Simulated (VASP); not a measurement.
# A VASP study of BaCdTeSe (PBE): structure first, properties next

Aim: relax BaCdTeSe, then compute properties on the relaxed cell. The steps: rough relaxation of the start cell, full relaxation (PBE), density, ELF and potential (PBE), band structure (PBE), total and projected DOS (PBE) and bands along the symmetry lines (HSE06). The cell is invented: it takes the structure of a Materials Project entry for ZnCdTeSe (space group 160 there), with some of its atoms replaced by other elements, volume scaled by an estimate. It may not be a known or stable phase. The atoms of the start are displaced at random from the sites of a R3m cell.

Main program and level: VASP 6.6.1; PBE; plane waves and PAW (Ba_sv, Te, Cd, Se).

## 1. Starting point

Before any relaxation, the start is as follows. The structure is triclinic, space group P1 (No. 1). The conventional cell has a = 4.654 Å, b = 4.654 Å, c = 8.136 Å, α = 73.38°, β = 73.38°, γ = 60.00°. Nearest to Ba lie 3 Se at 2.76 to 2.79 Å and 1 Te at 2.86 Å. Te has 1 Ba at 2.86 Å and 3 Cd at 2.95 to 2.97 Å nearest. Nearest to Cd lie 1 Se at 2.86 Å and 3 Te at 2.95 to 2.97 Å. Nearest to Se lie 3 Ba at 2.76 to 2.79 Å and 1 Cd at 2.86 Å. It derives from ZnCdTeSe. it takes the structure of a Materials Project entry for ZnCdTeSe (space group 160 there), with some of its atoms replaced by other elements, volume scaled by an estimate. Farther neighbours and most contacts between anions are not listed.

## 2. Rough relaxation of the start cell

The start is only an estimate, so a cheap relaxation brings it near a minimum before any careful run. PBE, the usual starting point, adds the gradient of the density.

INCAR

```
SYSTEM = BaCdTeSe
PREC = Normal
ENCUT = 400
EDIFF = 1E-05
NELM = 60
ISMEAR = 0
SIGMA = 0.05
LREAL = .FALSE.
ALGO = Fast
GGA = PE
NBANDS = 23
LORBIT = 11
LWAVE = .FALSE.
LCHARG = .FALSE.
KPAR = 2
IBRION = 2
NSW = 40
ISIF = 3
EDIFFG = -0.04
```

POSCAR

```
BaCdTeSe
1.0
    2.3269500000      1.3434650000      7.6796180000
   -2.3269500000      1.3434650000      7.6796180000
    0.0000000000     -2.6869310000      7.6796180000
Ba Te Cd Se
1 1 1 1
Direct
    0.6328670000      0.6261710000      0.6317320000
    0.5023290000      0.5096200000      0.5059610000
    0.1155460000      0.1238460000      0.1167270000
    0.9942590000      0.9960940000      0.9939870000
```

KPOINTS

```
Automatic mesh
0
Gamma
4 4 4
0 0 0
```

The projector-augmented-wave data sets are Ba_sv, Te, Cd and Se (PBE family, release 64).

Launch:

```sh
> mpirun -np 2 vasp_std
```

Output:

```text
[banner, memory and clock lines left out]
running    2 mpi-ranks, on    1 nodes
 distrk:  each k-point on    1 cores,    2 groups
 distr:  one band on    1 cores,    1 groups

 POSCAR found type information on POSCAR BaTeCdSe
 POSCAR found :  4 types and       4 ions
 LDA part: xc-table for (Slater+PW92), standard interpolation
 POSCAR, INCAR and KPOINTS ok, starting setup
 FFT: planning ... GRIDC
 FFT: planning ... GRID_SOFT
 FFT: planning ... GRID
 WAVECAR not read
 entering main loop
       N       E                     dE             d eps       ncg     rms          rms(c)
DAV:   1     0.194713491347E+03    0.19471E+03   -0.12787E+04  1656   0.103E+03
DAV:   2     0.146137356112E+00   -0.19457E+03   -0.18688E+03  2147   0.251E+02
DAV:   3    -0.132128328690E+02   -0.13359E+02   -0.13287E+02  2368   0.665E+01
DAV:   4    -0.135536025287E+02   -0.34077E+00   -0.34054E+00  2476   0.819E+00
DAV:   5    -0.135566363397E+02   -0.30338E-02   -0.30337E-02  2136   0.787E-01    0.959E+00
RMM:   6    -0.119624021040E+02    0.15942E+01   -0.23876E+00  1656   0.643E+00    0.663E+00
RMM:   7    -0.117376421688E+02    0.22476E+00   -0.15862E+00  1656   0.417E+00    0.230E+00
RMM:   8    -0.117264080988E+02    0.11234E-01   -0.13014E-01  1765   0.159E+00    0.917E-01
RMM:   9    -0.117295364913E+02   -0.31284E-02   -0.44443E-02  1835   0.903E-01    0.272E-01
RMM:  10    -0.117313033805E+02   -0.17669E-02   -0.97467E-03  1992   0.436E-01    0.159E-01
RMM:  11    -0.117319864547E+02   -0.68307E-03   -0.20964E-03  1861   0.233E-01    0.429E-02
RMM:  12    -0.117320799664E+02   -0.93512E-04   -0.82084E-04  2185   0.981E-02    0.190E-02
RMM:  13    -0.117321202489E+02   -0.40282E-04   -0.24307E-04  1841   0.516E-02    0.634E-03
RMM:  14    -0.117321268624E+02   -0.66136E-05   -0.67976E-05  1502   0.258E-02
   1 F= -.11732127E+02 E0= -.11732127E+02  d E =-.117321E+02
 curvature:   0.00 expect dE= 0.000E+00 dE for cont linesearch  0.000E+00
 trial: gam= 0.00000 g(F)=  0.108E+01 g(S)=  0.254E+01 ort = 0.000E+00 (trialstep = 0.100E+01)
 search vector abs. value=  0.362E+01
 bond charge predicted
       N       E                     dE             d eps       ncg     rms          rms(c)
DAV:   1    -0.297404304733E+02   -0.18008E+02   -0.47784E+02  1705   0.180E+02    0.551E+01
RMM:   2    -0.164376647466E+02    0.13303E+02   -0.32140E+01  1698   0.482E+01    0.157E+01
RMM:   3    -0.140956189922E+02    0.23420E+01   -0.60241E+00  1828   0.161E+01    0.156E+01
RMM:   4    -0.130632453293E+02    0.10324E+01   -0.27792E+00  1806   0.899E+00    0.483E+00
RMM:   5    -0.130663555026E+02   -0.31102E-02   -0.43515E-01  1959   0.283E+00    0.132E+00
RMM:   6    -0.130744927015E+02   -0.81372E-02   -0.45007E-02  2148   0.990E-01    0.785E-01
RMM:   7    -0.130767290426E+02   -0.22363E-02   -0.16989E-02  2250   0.581E-01    0.130E-01
RMM:   8    -0.130774308490E+02   -0.70181E-03   -0.55181E-03  2465   0.285E-01    0.613E-02
RMM:   9    -0.130777409316E+02   -0.31008E-03   -0.15722E-03  2562   0.169E-01    0.326E-02
RMM:  10    -0.130778634698E+02   -0.12254E-03   -0.75536E-04  2438   0.977E-02    0.135E-02
RMM:  11    -0.130778976327E+02   -0.34163E-04   -0.23978E-04  2245   0.655E-02    0.672E-03
RMM:  12    -0.130779117352E+02   -0.14102E-04   -0.11875E-04  1978   0.401E-02    0.380E-03
RMM:  13    -0.130779159689E+02   -0.42338E-05   -0.48165E-05  1605   0.265E-02
   2 F= -.13077916E+02 E0= -.13077916E+02  d E =-.134579E+01
[... from here on, the cycles between the ionic steps are left out ...]
   3 F= -.13095328E+02 E0= -.13095328E+02  d E =-.136320E+01
   4 F= -.13260715E+02 E0= -.13260715E+02  d E =-.165387E+00
   5 F= -.13401611E+02 E0= -.13401611E+02  d E =-.306283E+00
   6 F= -.13417960E+02 E0= -.13417960E+02  d E =-.322632E+00
   7 F= -.13419866E+02 E0= -.13419866E+02  d E =-.324538E+00
   8 F= -.13465880E+02 E0= -.13465880E+02  d E =-.460139E-01
   9 F= -.13471377E+02 E0= -.13471377E+02  d E =-.515107E-01
  10 F= -.13477651E+02 E0= -.13477651E+02  d E =-.627439E-02
  11 F= -.13483563E+02 E0= -.13483563E+02  d E =-.121864E-01
  12 F= -.13479357E+02 E0= -.13479357E+02  d E =-.798025E-02
  13 F= -.13484674E+02 E0= -.13484674E+02  d E =-.132975E-01
  14 F= -.13488772E+02 E0= -.13488772E+02  d E =-.409771E-02
  15 F= -.13488828E+02 E0= -.13488828E+02  d E =-.415398E-02
  16 F= -.13490197E+02 E0= -.13490197E+02  d E =-.552267E-02
  17 F= -.13491745E+02 E0= -.13491745E+02  d E =-.154805E-02
  18 F= -.13493227E+02 E0= -.13493227E+02  d E =-.303008E-02
  19 F= -.13494324E+02 E0= -.13494324E+02  d E =-.109735E-02
  20 F= -.13494677E+02 E0= -.13494677E+02  d E =-.144979E-02
  21 F= -.13494777E+02 E0= -.13494777E+02  d E =-.154994E-02
  22 F= -.13494834E+02 E0= -.13494834E+02  d E =-.160713E-02
  23 F= -.13495156E+02 E0= -.13495156E+02  d E =-.322266E-03
 trial-energy change:   -0.000322  1 .order   -0.000326   -0.000378   -0.000275
 step:   3.1392(harm=  3.1392)  dis= 0.01077  next Energy=   -13.495526 (dE=-0.692E-03)
 bond charge predicted
       N       E                     dE             d eps       ncg     rms          rms(c)
DAV:   1    -0.134965144038E+02   -0.13515E-02   -0.42028E-01  1656   0.366E+00    0.269E-01
RMM:   2    -0.134957764805E+02    0.73792E-03   -0.74944E-03  1656   0.579E-01    0.960E-02
RMM:   3    -0.134955584015E+02    0.21808E-03   -0.11363E-03  1664   0.197E-01    0.561E-02
RMM:   4    -0.134955166045E+02    0.41797E-04   -0.25673E-04  1745   0.872E-02    0.222E-02
RMM:   5    -0.134955173621E+02   -0.75754E-06   -0.64667E-05  1574   0.394E-02
  24 F= -.13495517E+02 E0= -.13495517E+02  d E =-.683271E-03
 curvature:  -1.73 expect dE=-0.251E-03 dE for cont linesearch -0.153E-05
 trial: gam= 0.40675 g(F)=  0.754E-04 g(S)=  0.699E-04 ort =-0.207E-04 (trialstep = 0.131E+01)
 search vector abs. value=  0.209E-03
 reached required accuracy - stopping structural energy minimisation
```

Elapsed: 8.5 min, on 2 MPI ranks of Intel Xeon 6975P-C (Granite Rapids), shared host; peak memory 0.65 GiB; 17 min of CPU time.

Lines that name or quote the potential files are left out of all logs, and their timing lines are given in words.

Parts of OUTCAR (step 2):

```text
ion  position               nearest neighbor table
   1  0.633  0.626  0.632-   4 2.76   4 2.79   4 2.79   2 2.86
   2  0.502  0.510  0.506-   1 2.86   3 2.95   3 2.96   3 2.97
   3  0.116  0.124  0.117-   4 2.86   2 2.95   2 2.96   2 2.97
   4  0.994  0.996  0.994-   1 2.76   1 2.79   1 2.79   3 2.86

  LATTYP: Found a trigonal (rhomboedric) cell.
 ALAT       =     8.1361002412
 COS(alpha) =     0.8364044201

 Subroutine GETGRP returns: Found  1 space group operations
 (whereof  1 operations were pure point group operations)

The static configuration has the point symmetry C_1 .

 Found     36 irreducible k-points:

   k-points           NKPTS =     36   k-points in BZ     NKDIM =     36   number of bands    NBANDS=     23

   dimension x,y,z NGX =    40 NGY =   40 NGZ =   40
   dimension x,y,z NGXF=    80 NGYF=   80 NGZF=   80

   ENCUT  =  400.0 eV  29.40 Ry    5.42 a.u.  13.27 13.27 13.27*2*pi/ulx,y,z

   NELECT =      34.0000    total number of electrons

 k-points in reciprocal lattice and weights: Automatic mesh
   0.00000000  0.00000000  0.00000000       0.016
   0.25000000  0.00000000  0.00000000       0.031
   0.00000000  0.25000000  0.00000000       0.031
  -0.00000000 -0.00000000  0.25000000       0.031
   0.50000000  0.00000000  0.00000000       0.016
   0.00000000  0.50000000  0.00000000       0.016
  -0.00000000 -0.00000000  0.50000000       0.016
   0.25000000  0.25000000  0.00000000       0.031
  -0.25000000  0.00000000 -0.25000000       0.031
[...]
0.50000000  0.25000000 -0.25000000       0.031
   0.50000000  0.50000000  0.50000000       0.016

 average (electrostatic) potential at core
       1 -38.5302       2 -92.3898       3 -40.3080       4 -55.8928

 E-fermi :   0.7885

 k-point     1 :       0.0000    0.0000    0.0000
  band No.  band energies     occupation
    ...
     13      -0.4777      2.00000
     14      -0.4749      2.00000
     15       0.1199      2.00000
     16       0.4509      2.00000
     17       0.4517      2.00000
     18       1.5137      0.00000
     19       3.8736      0.00000
     20       4.5738      0.00000
     21       4.5811      0.00000
     22       5.5697      0.00000
    ...

 k-point     2 :       0.2500    0.0000    0.0000
  band No.  band energies     occupation
    ...
     13      -0.9258      2.00000
     14      -0.5523      2.00000
     15      -0.4365      2.00000
     16       0.1124      2.00000
     17       0.1997      2.00000
     18       3.0178      0.00000
     19       4.0183      0.00000
     20       4.5582      0.00000
     21       4.8808      0.00000
     22       4.8955      0.00000
    ...

 k-point     3 :       0.0000    0.2500    0.0000
  band No.  band energies     occupation
    ...
     13      -0.9188      2.00000
     14      -0.5569      2.00000
     15      -0.4377      2.00000
     16       0.1122      2.00000
     17       0.1969      2.00000
     18       3.0213      0.00000
     19       4.0112      0.00000
     20       4.5438      0.00000
     21       4.8803      0.00000
     22       4.8944      0.00000
    ...

  Total       -0.0248907     -0.0462939      0.0012855     -0.0260214     -0.0110231      0.0267680
  in kB       -0.2314782     -0.4305235      0.0119547     -0.2419929     -0.1025127      0.2489361
  external PRESSURE =      -0.2166823 kB  Pullay stress =       0.0000000 kB

  energy-cutoff  :      400.00
  volume of cell :      172.28
      direct lattice vectors                 reciprocal lattice vectors
     2.488220413  1.417457722  8.227527740     0.203098466  0.117290148  0.039913864
    -2.431024086  1.415697045  8.209927892    -0.203473054  0.117435491  0.041303533
     0.027081440 -2.844376311  8.220630245    -0.000060721 -0.234671163  0.040448060

 POSITION                                       TOTAL-FORCE (eV/Angst)
 -----------------------------------------------------------------------------------
      0.06562     -0.00968     15.51448        -0.006517      0.003608      0.020862
      0.01674     -0.00034     12.04704         0.001584     -0.001680      0.007630
     -0.00791      0.00249      2.96974        -0.004219      0.001624      0.001327
      0.00448     -0.00095      0.28418         0.009152     -0.003552     -0.029819
 -----------------------------------------------------------------------------------
    total drift:                               -0.000134     -0.000186      0.011981

  FREE ENERGIE OF THE ION-ELECTRON SYSTEM (eV)
  ---------------------------------------------------
  free  energy   TOTEN  =       -13.4955173621 eV

  energy  without entropy=      -13.4955173621  energy(sigma->0) =      -13.49551736

 reached required accuracy - stopping structural energy minimisation

 total charge
# of ion       s       p       d       tot
------------------------------------------
    1        2.020   5.597   0.320   7.937
    2        1.350   2.031   0.010   3.390
    3        0.439   0.245   9.529  10.214
    4        1.441   2.449   0.007   3.898
--------------------------------------------------
tot          5.250  10.322   9.866  25.438

[... 3 further parts left out ...]
```

The gap is read on the k-mesh alone, so it is an upper bound where the band edges lie off the mesh. Harder data sets than Ba_sv exist (the GW ones), and pressures, volumes and forces can shift noticeably with them. This relaxation is a rough one on cheap settings, only to bring the start near its minimum. After so large a change of volume the plane waves of the start cell no longer fit, so the final stress carries a basis-set error.

The steps of the relaxation (22 of 24):

```
step  energy less that of the first step (eV)  largest force (eV/Å)  pressure (GPa)  volume (Å³)
   1                                   0.0000                3.7911            9.31       144.05
   2                                  -1.3458                1.0204           -1.65       192.21
   3                                  -1.3632                1.1560           -0.91       185.07
   4                                  -1.5286                0.9570           -0.68       180.94
   5                                  -1.6695                0.6537            0.85       170.11
   6                                  -1.6858                0.5670            0.23       173.32
   8                                  -1.7338                0.1544            0.02       173.99
   9                                  -1.7393                0.2379           -0.11       174.74
  10                                  -1.7455                0.2170           -0.01       173.83
  11                                  -1.7514                0.1822            0.14       172.41
  12                                  -1.7472                0.1987            0.46       169.58
  13                                  -1.7525                0.1668            0.23       171.55
  14                                  -1.7566                0.1305            0.09       172.21
  15                                  -1.7567                0.1317           -0.24       173.53
  16                                  -1.7581                0.1228           -0.10       172.90
  17                                  -1.7596                0.1037           -0.03       172.42
  19                                  -1.7622                0.0681            0.10       171.40
  20                                  -1.7625                0.0643            0.06       171.60
  21                                  -1.7626                0.0672            0.00       172.00
  22                                  -1.7627                0.0624            0.03       171.85
  23                                  -1.7630                0.0478            0.03       171.97
  24                                  -1.7634                0.0314           -0.02       172.28
```

```
     cell as run  before  after   change
           a (Å)   8.136  8.712   +7.1 %
           b (Å)   8.136  8.679   +6.7 %
           c (Å)   8.136  8.699   +6.9 %
           α (°)   33.24  32.88   -1.1 %
           β (°)   33.24  32.84   -1.2 %
           γ (°)   33.24  32.86   -1.1 %
volume (Å³/atom)   36.01  43.07  +19.6 %
```

The atoms that moved most (Å, as changes of fractional coordinates times the final cell):

```
atom      dx      dy      dz  length
 Te2  -0.008   0.005  -0.429   0.429
 Se4   0.009  -0.004   0.413   0.413
 Cd3   0.002  -0.005   0.043   0.043
 Ba1  -0.004   0.004  -0.027   0.027
```

Final coordinates:

```xyz
4
Lattice="2.4882 1.4175 8.2275 -2.4310 1.4157 8.2099 0.0271 -2.8444 8.2206" Properties=species:S:1:pos:R:3 pbc="T T T"
Ba    0.0656   -0.0097   15.5145
Te    0.0167   -0.0003   12.0470
Cd   -0.0079    0.0025    2.9697
Se    0.0888   -0.0122   24.9423
```

Numbers from this step:

```yaml
electrons: 34
bands: 23
irreducible_k_points: 36
symmetry_operations: 1
free_energy_toten: -13.50 eV
fermi_energy: 0.7885 eV
pressure: -0.02167 GPa
metallic: no
valence_top_at_k: 0.5, 0.5, 0.5
conduction_bottom_at_k: 0, 0, 0
least_direct_gap_at_k: 0, 0, 0
scf_cycles_over_all_ionic_steps: 175
gap_on_the_k_mesh: 1.004 eV
least_direct_gap_on_the_k_mesh: 1.062 eV
```

It ends with a largest force of 0.031 eV/Å and a pressure of -0.02 GPa.

(Part 1 of 4 ends here.)

[Lines on the potential files, build, host, timing and source positions are cut from VASP's logs without a mark.]

[Logs are printed without paths, hosts, clocks, repeated set-up lines and the standing remarks that a program may print on its own settings, such as how far it seeks lower states.]

[Hosts, paths, dates, database ids (printed as entryN), source tags and the programs' standing remarks are cut or masked in the printed files.]

[A measured line is paired with the nearest computed mode of its activity, which favours agreement.]

[In band tables of VASP the shares of atoms and orbitals are scaled to a sum of 1 inside the atoms' spheres.]
